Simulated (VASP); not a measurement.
Write the native input for VASP 6.6.1 that does the following.

| Quantity | Value |
| --- | --- |
| Task | single point |
| Functional | PBE |
| Potentials or basis | VASP PAW PBE potentials, release 64 (W_sv, F) |
| Cutoff | 400 eV |
| k mesh | 1 × 1 × 1 |
| Occupations | gaussian, width 0.01 eV |
| Spin | no spin polarisation |
| Further INCAR settings | ALGO = Normal; EDIFF = 1e-06; NBANDS = 37; ISYM = 0 |

The structure of WF6 lies in POSCAR:

```
WF6                                     
1.0
   14.0953369171      0.0000000000      0.0000000000
    0.0000000000     14.5953369171      0.0000000000
    0.0000000000      0.0000000000     15.0953369171
  W               F             
     1     6
Selective dynamics
Direct
     0.5000000442000001    0.5034256826999979    0.4999998632000029   F   F   F
     0.5150560728488203    0.4013755555118381    0.4269575172545322   T   T   T
     0.4771187655093121    0.4265120637294305    0.5963458823635972   T   T   T
     0.5228798757921558    0.5803397946987505    0.4036545663843922   T   T   T
     0.4849451600595885    0.6054773335473166    0.5730408205105774   T   T   T
     0.3705328669153661    0.5051475482863921    0.4744817212931197   T   T   T
     0.6294674317065940    0.5017018223910849    0.5255191488215292   T   T   T
```

The input as run:

INCAR

```
SYSTEM = WF6
PREC     = Accurate       ! precision mode
ENCUT    = 400            ! plane-wave cutoff, eV
EDIFF    = 1E-6           ! SCF threshold, eV
ISMEAR   = 0              ! smearing method
SIGMA    = 0.01           ! smearing width, eV
LREAL    = .FALSE.        ! projectors in reciprocal space
LASPH    = .TRUE.         ! aspherical terms in the spheres
NELM     = 60             ! most SCF steps
ALGO     = Normal         ! electronic algorithm
ISIF     = 2              ! what is computed and relaxed
LWAVE    = .FALSE.        ! write WAVECAR
LCHARG   = .FALSE.        ! write CHGCAR
GGA      = PE             ! functional
NBANDS   = 37             ! bands
ISYM     = 0
```

KPOINTS

```
Automatic mesh
0
G
  1 1 1
  0 0 0
```

Potentials or basis: VASP PAW PBE potentials, release 64 (W_sv, F).

Command:

```sh
$ cat potpaw_PBE.64/W_sv/POTCAR potpaw_PBE.64/F/POTCAR > POTCAR
$ mpirun -np 4 vasp_gam > vasp.out
```

Results of the run:

- Largest force: 0.008 eV/Å
- Gap between the frontier levels: 5.16 eV

Caveat: spin-orbit coupling is left out, which moves the levels of the heavy elements.

It took 85 s on 4 MPI ranks on AMD EPYC 7R13 Processor (Zen 3), on a shared host, peak memory 0.52 GiB a rank.
